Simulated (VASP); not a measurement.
# Cd2SeS (P-4m2) in VASP: notebook, part 2 of 2

VASP 6.6.1. The steps go on from the part before.

## Step 4: Relaxation of the atoms, PBE (strain zz of +0.005, ions relaxed)

File INCAR:

```
PREC = Accurate
ENCUT = 520
EDIFF = 1E-6
ISMEAR = 0
SIGMA = 0.01
LREAL = False
LASPH = True
NELM = 60
ALGO = Normal
ISIF = 2
LWAVE = False
LCHARG = False
GGA = PE
IBRION = 2
NSW = 50
EDIFFG = -0.002
```

File KPOINTS:

```
regular mesh
0
Gamma
  6 6 4
```

File POSCAR:

```
Cd2SeS
1.0
    4.2870995362      0.0000000000      0.0000000000
    0.0000000000      4.2870995362      0.0000000000
    0.0000000000      0.0000000000      6.0863630553
S Se Cd
1 1 2
Direct
    0.0000000000      0.0000000000      0.0000000000
    0.5000000000      0.5000000000      0.5000000000
    0.0000000000      0.5000000000      0.2379723589
    0.5000000000      0.0000000000      0.7620276411
```

Potentials or basis: VASP PAW PBE potentials, release 64 (S, Se, Cd).

The run is started by

```
$ cat potpaw_PBE.64/S/POTCAR potpaw_PBE.64/Se/POTCAR potpaw_PBE.64/Cd/POTCAR > POTCAR
$ mpirun -np 1 vasp_std > vasp.out
```

OUTCAR:

```text
PREC = Accurate
   ENCUT = 520
   EDIFF = 1E-6
   ISMEAR = 0
   LREAL = False
   LASPH = True
   NELM = 60
   ISIF = 2
   GGA = PE
   IBRION = 2
   NSW = 50
   EDIFFG = -0.002

 ion  position               nearest neighbor table
   1  0.000  0.000  0.000-   3 2.59   4 2.59   3 2.59   4 2.59
   2  0.500  0.500  0.500-   3 2.67   4 2.67   4 2.67   3 2.67
   3  0.000  0.500  0.238-   1 2.59   1 2.59   2 2.67   2 2.67
   4  0.500  0.000  0.762-   1 2.59   1 2.59   2 2.67   2 2.67

  LATTYP: Found a simple tetragonal cell.
 ALAT       =     4.2870995362
 C/A-ratio  =     1.4196924993

  Lattice vectors:

 A1 = (   4.2870995362,   0.0000000000,   0.0000000000)
 A2 = (   0.0000000000,   4.2870995362,   0.0000000000)
 A3 = (   0.0000000000,   0.0000000000,   6.0863630553)

Analysis of symmetry for initial positions (statically):
=====================================================================
 Subroutine PRICEL returns:
 Original cell was already a primitive cell.

 Routine SETGRP: Setting up the symmetry group for a
 simple tetragonal supercell.

 Subroutine GETGRP returns: Found  8 space group operations
 (whereof  8 operations were pure point group operations)
 out of a pool of 16 trial point group operations.

The static configuration has the point symmetry D_2d.

Analysis of symmetry for dynamics (positions and initial velocities):
=====================================================================
 Subroutine PRICEL returns:
 Original cell was already a primitive cell.

 Routine SETGRP: Setting up the symmetry group for a
 simple tetragonal supercell.

 Subroutine GETGRP returns: Found  8 space group operations
 (whereof  8 operations were pure point group operations)
 out of a pool of 16 trial point group operations.

The dynamic configuration has the point symmetry D_2d.

 Subroutine INISYM returns: Found  8 space group operations
 (whereof  8 operations are pure point group operations),
 and found     1 'primitive' translations
[... 176 lines left out ...]
      2.14355      0.00000      4.63798         0.000000     -0.000000     -0.005454
 -----------------------------------------------------------------------------------
    total drift:                                0.000000      0.000000     -0.000000

  FREE ENERGIE OF THE ION-ELECTRON SYSTEM (eV)
  ---------------------------------------------------
  free  energy   TOTEN  =       -11.6204305234 eV

  energy  without entropy=      -11.6204305234  energy(sigma->0) =      -11.62043052

--------------------------------------- Ionic step        2  -------------------------------------------

 number of electron      35.9999994 magnetization

 Free energy of the ion-electron system (eV)
  ---------------------------------------------------
  ext. energy  EPLUGINS =         0.00000000
  ---------------------------------------------------
  free energy    TOTEN  =       -11.62043323 eV

  energy without entropy =      -11.62043323  energy(sigma->0) =      -11.62043323

 E-fermi :   0.8005     XC(G=0):  -8.7601

 val. band max:        0.7135232851   @ k =   0.0000   0.0000   0.0000
 cond. band min:       1.4071959686   @ k =   0.0000   0.0000   0.0000
 fundamental gap:      0.6936726836
 Fermi energy:         0.8004964005

 k-point     1 :       0.0000    0.0000    0.0000
  band No.  band energies     occupation
      1     -11.4937      2.00000
      2     -11.0316      2.00000
      3      -6.9858      2.00000
      4      -6.9858      2.00000
      5      -6.9854      2.00000
      6      -6.8017      2.00000
[... 589 lines left out ...]
     21       7.2740      0.00000
     22       7.2916      0.00000

 [... further k-points ...]

------------------------ aborting loop because EDIFF is reached ----------------------------------------

  FORCE on cell =-STRESS in cart. coord.  units (eV):
  Direction    XX          YY          ZZ          XY          YZ          ZX
  --------------------------------------------------------------------------------------
  -------------------------------------------------------------------------------------
  Total        0.0321278      0.0321278     -0.0243481      0.0000000      0.0000000      0.0000000
  in kB        0.4601574      0.4601574     -0.3487317      0.0000000      0.0000000      0.0000000
  external PRESSURE =       0.1905277 kB  Pullay stress =       0.0000000 kB

 VOLUME and BASIS-vectors are now :
 -----------------------------------------------------------------------------
  energy-cutoff  :      520.00
  volume of cell :      111.86
      direct lattice vectors                 reciprocal lattice vectors
     4.287099536  0.000000000  0.000000000     0.233257939  0.000000000  0.000000000
     0.000000000  4.287099536  0.000000000     0.000000000  0.233257939  0.000000000
     0.000000000  0.000000000  6.086363055     0.000000000  0.000000000  0.164301733

 POSITION                                       TOTAL-FORCE (eV/Angst)
 -----------------------------------------------------------------------------------
      0.00000      4.28710      0.00000         0.000000      0.000000      0.000000
      2.14355      2.14355      3.04318         0.000000     -0.000000      0.000000
      0.00000      2.14355      1.44865         0.000000      0.000000      0.001646
      2.14355      4.28710      4.63771         0.000000      0.000000     -0.001646
 -----------------------------------------------------------------------------------
    total drift:                                0.000000      0.000000     -0.000000

  FREE ENERGIE OF THE ION-ELECTRON SYSTEM (eV)
  ---------------------------------------------------
  free  energy   TOTEN  =       -11.6204332263 eV

  energy  without entropy=      -11.6204332263  energy(sigma->0) =      -11.62043323

 reached required accuracy - stopping structural energy minimisation
```

CONTCAR:

```text
Cd2SeS
   1.00000000000000
     4.2870995362000004    0.0000000000000000    0.0000000000000000
     0.0000000000000000    4.2870995362000004    0.0000000000000000
     0.0000000000000000    0.0000000000000000    6.0863630552999997
  S               Se              Cd
     1     1     2
Direct
     0.0000000000000000    1.0000000000000000    0.0000000000000000
     0.5000000000000000    0.5000000000000000    0.5000000000000000
     0.0000000000000000    0.5000000000000000    0.2380155929802311
     0.5000000000000000    1.0000000000000000    0.7619844070197689

  0.00000000E+00  0.00000000E+00  0.00000000E+00
  0.00000000E+00  0.00000000E+00  0.00000000E+00
  0.00000000E+00  0.00000000E+00  0.00000000E+00
  0.00000000E+00  0.00000000E+00  0.00000000E+00
```

Run time: 74 s. Hardware: 1 thread of Intel Xeon Platinum 8488C (Sapphire Rapids), shared host; peak memory 0.26 GiB.

Results:

- Free energy: -11.6204 eV
- Energy gained by relaxing: 0.0 meV/atom
- Ionic steps: 2
- Pressure after relaxing: 0.0 GPa
- Band gap on the k mesh: 0.69 eV, direct

Stress tensor (GPa, compression positive):
```
 0.05  0.00  0.00
 0.00  0.05  0.00
 0.00  0.00 -0.03
```

Final structure:
```
S Se Cd
1.0
     4.28710    0.00000    0.00000
     0.00000    4.28710    0.00000
     0.00000    0.00000    6.08636
S Se Cd
1 1 2
Direct
  0.00000 0.00000 0.00000
  0.50000 0.50000 0.50000
  0.00000 0.50000 0.23802
  0.50000 0.00000 0.76198
```

## Step 5: Overview

| task | cell | gap on the mesh (eV) | pressure (GPa) |
| --- | --- | --- | --- |
| single point | strain zz of +0.005, ions relaxed | 0.69 | 0.0 |
| single point | strain xx of +0.005, ions relaxed | 0.69 | 0.0 |
| relaxation of the atoms | atoms relaxed from: strain zz of +0.005, ions relaxed | 0.69 | 0.0 |

Alike in all rows: level PBE; potentials or basis VASP PAW PBE potentials, release 64 (S, Se, Cd); no spin polarisation; k mesh 6 × 6 × 4; cutoff (eV) 520; smearing gaussian 0.01 eV.

Total energies depend on the potentials used, so only differences within one code and one set of settings carry meaning.
